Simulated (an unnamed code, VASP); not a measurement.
## Mo2C in VASP and in the unnamed code

```xyz
3
Lattice="2.8837 0.0000 0.0000 -1.4419 2.4974 0.0000 0.0000 0.0000 30.0000" Properties=species:S:1:pos:R:3 pbc="T T T"
Mo    0.0000    1.6649   16.2744
Mo    1.4419    0.8325   13.7256
C     0.0000    0.0000   15.0000
```

The cell was built by a generator and needn't be a form met in nature.

Alike in both runs: functional PBE; dispersion D3(BJ); k mesh 18 × 18 × 1; occupations gaussian, width 0.1 eV; no spin polarisation.

The unnamed code relaxed the structure, and its values are those at the end. VASP's run is a single point on that final structure, the one shown.

```csv
,VASP,unnamed code
version,VASP 6.6.1,unnamed code
potentials or method,"VASP PAW PBE potentials, release 64 (Mo_sv, C)","scalar-relativistic, plane waves, PAW"
plane-wave cutoff (eV),520,420
valence electrons in the cell,32,32
```

VASP gave:

| Property | Result |
| --- | --- |
| gap on the k mesh at the Fermi level (eV) | none |
| rms of the force components (eV/Å) | 0.014 |
| work function, face that differs most (eV) | 4.98 |

**Question.** What did the unnamed code give for the same quantities?

**Answer.** gap on the k mesh at the Fermi level (eV): none; rms of the force components (eV/Å): 0.001; work function, face that differs most (eV): 4.99.

A gap of «none» marks a metal or a gap that the smearing closes.
